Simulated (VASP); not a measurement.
Calculation: PBEsol GGA, VASP's PBE PAW potentials (set 64) (plane waves; VASP).

VASP ran on this input.

POSCAR:
```
Sb
1.0
  3.5176804757  -1.8861228352   0.0172934357
  3.5176804757   1.8861228352   0.0172934357
  2.4900176184   0.0000000000   3.1192224822
Sb
2
Cartesian
  2.3820580685  -0.0000000000   0.7886887208
  7.1433205013   0.0000000000   2.3651206328
```

INCAR:
```
! general
SYSTEM   =  Sb
PREC     =  Accurate
ENCUT    =  500   ! plane-wave cut-off (eV)
LREAL    =  F
LASPH    =  T

! electronic loop
EDIFF    =  1E-6   ! SCF stop (eV)
NELM     =  100   ! most electronic steps
ALGO     =  Normal   ! blocked Davidson
LMAXMIX  =  4   ! l cut-off of mixed one-centre charges

! smearing
ISMEAR   =  1   ! Methfessel-Paxton
SIGMA    =  0.1   ! width (eV)

! functional
GGA      =  PS   ! PBEsol

! ions
IBRION   =  2   ! conjugate gradients
NSW      =  40   ! most ionic steps
ISIF     =  3   ! ions, shape and volume
EDIFFG   =  -0.02
PSTRESS  =  450   ! kbar

! output
LWAVE    =  F
LCHARG   =  F
```

File KPOINTS:
```
Automatic mesh
0
Gamma
12 12 12
0 0 0
```

POTCAR, in this order: Sb (PBE.64 set). Program: vasp_std.

Output

File OSZICAR:
```
       N       E                     dE             d eps       ncg     rms          rms(c)
DAV:   1     0.426942696856E+02    0.42694E+02   -0.38360E+03  8568   0.883E+02
DAV:   2    -0.580742308360E+01   -0.48502E+02   -0.47558E+02 11286   0.139E+02
DAV:   3    -0.744045170962E+01   -0.16330E+01   -0.16073E+01 10828   0.297E+01
DAV:   4    -0.745362348450E+01   -0.13172E-01   -0.13159E-01 11439   0.290E+00
DAV:   5    -0.745369377753E+01   -0.70293E-04   -0.70291E-04 10955   0.203E-01    0.517E+00
DAV:   6    -0.741365811092E+01    0.40036E-01   -0.97540E-03  9494   0.634E-01    0.326E+00
DAV:   7    -0.739389654823E+01    0.19762E-01   -0.19563E-02  9252   0.928E-01    0.801E-02
DAV:   8    -0.739355677467E+01    0.33977E-03   -0.81749E-04  9240   0.210E-01    0.129E-02
DAV:   9    -0.739355391824E+01    0.28564E-05   -0.15589E-05 12410   0.329E-02    0.863E-03
DAV:  10    -0.739355320345E+01    0.71479E-06   -0.39332E-07  5967   0.585E-03
   1 F= 0.41861362E+01 E0= 0.41861085E+01  d E =0.418614E+01
       N       E                     dE             d eps       ncg     rms          rms(c)
DAV:   1    -0.737490232081E+01    0.18652E-01   -0.19319E-02 10247   0.798E-01    0.601E-02
DAV:   2    -0.737489768227E+01    0.46385E-05   -0.44285E-04  9051   0.172E-01    0.330E-02
DAV:   3    -0.737487321990E+01    0.24462E-04   -0.53151E-05 10709   0.464E-02    0.787E-03
DAV:   4    -0.737487334103E+01   -0.12114E-06   -0.12926E-06  7618   0.988E-03
   2 F= 0.41852286E+01 E0= 0.41851427E+01  d E =-.907624E-03
       N       E                     dE             d eps       ncg     rms          rms(c)
DAV:   1    -0.736205114144E+01    0.12822E-01   -0.83271E-03 10221   0.525E-01    0.403E-02
DAV:   2    -0.736204801225E+01    0.31292E-05   -0.19446E-04  9058   0.113E-01    0.222E-02
DAV:   3    -0.736203686934E+01    0.11143E-04   -0.24773E-05 10699   0.315E-02    0.532E-03
DAV:   4    -0.736203694473E+01   -0.75382E-07   -0.54843E-07  5535   0.666E-03
   3 F= 0.41850308E+01 E0= 0.41849389E+01  d E =-.110545E-02
       N       E                     dE             d eps       ncg     rms          rms(c)
DAV:   1    -0.740179886266E+01   -0.39762E-01   -0.12690E-02 10591   0.681E-01    0.837E-02
DAV:   2    -0.740174101883E+01    0.57844E-04   -0.33466E-04  9144   0.149E-01    0.454E-02
DAV:   3    -0.740168967885E+01    0.51340E-04   -0.77345E-05 10224   0.546E-02    0.851E-03
DAV:   4    -0.740168939430E+01    0.28455E-06   -0.20539E-06  8267   0.117E-02
   4 F= 0.41850003E+01 E0= 0.41848916E+01  d E =-.304570E-04
       N       E                     dE             d eps       ncg     rms          rms(c)
DAV:   1    -0.738273989381E+01    0.18950E-01   -0.29624E-03 10595   0.330E-01    0.410E-02
DAV:   2    -0.738272872326E+01    0.11171E-04   -0.77109E-05  9131   0.719E-02    0.221E-02
DAV:   3    -0.738272054653E+01    0.81767E-05   -0.17894E-05 10148   0.263E-02    0.409E-03
DAV:   4    -0.738272058268E+01   -0.36156E-07   -0.44237E-07  4693   0.566E-03
   5 F= 0.41848496E+01 E0= 0.41847460E+01  d E =-.181236E-03
```

### OUTCAR
```
------------------------ aborting loop because EDIFF is reached ----------------------------------------
  FORCE on cell =-STRESS in cart. coord.  units (eV):
  Direction    XX          YY          ZZ          XY          YZ          ZX
  --------------------------------------------------------------------------------------
  Total       11.5723863     11.5356689     11.5515777      0.0000000      0.0000000     -0.0211056
  in kB      450.1873570    448.7589827    449.3778627      0.0000000      0.0000000     -0.8210465
  external PRESSURE =      -0.5585992 kB  Pullay stress =     450.0000000 kB
  volume of cell :       41.19
      direct lattice vectors                 reciprocal lattice vectors
     3.541771825 -1.877781981  0.031911371     0.142207514 -0.266271593 -0.114898417
     3.541771825  1.877781981  0.031911371     0.142207514  0.266271593 -0.114898417
     2.520049587  0.000000000  3.119015885    -0.002909916  0.000000000  0.322965053
 POSITION                                       TOTAL-FORCE (eV/Angst)
 -----------------------------------------------------------------------------------
      2.40037      0.00000      0.79553         0.010751      0.000000      0.003571
      7.20323      0.00000      2.38731        -0.010751      0.000000     -0.003571
 -----------------------------------------------------------------------------------
    total drift:                                0.000000      0.000000      0.000000
  FREE ENERGIE OF THE ION-ELECTRON SYSTEM (eV)
  ---------------------------------------------------
  free  energy   TOTEN  =        -7.3827205827 eV

  energy  without entropy=       -7.3830312946  energy(sigma->0) =       -7.38282415
  enthalpy is  TOTEN    =         4.1848495531 eV   P V=       11.5675701358

 reached required accuracy - stopping structural energy minimisation
```
(Selected blocks of OUTCAR.)

### CONTCAR
```
Sb
   1.00000000000000
     3.5417718254664470   -1.8777819812515639    0.0319113707087902
     3.5417718254664470    1.8777819812515639    0.0319113707087902
     2.5200495869799844    0.0000000000000000    3.1190158848470038
  Sb
     2
Direct
     0.2499447829649899    0.2499447829649899    0.2499438305657014
     0.7500552170350100    0.7500552170350100    0.7500561694342988
```

This is Sb, in a cell that descends from the A7 structure, relaxed under an external pressure of 45 GPa. The A7 pairing of layers is gone here: the atoms sit at about 1/4 and 3/4 along the cell's diagonal, each with six nearly equal neighbours. The cell is hypothetical at this pressure, where real Sb is body-centred cubic. Symmetry was kept, so distortions that lower it aren't found.
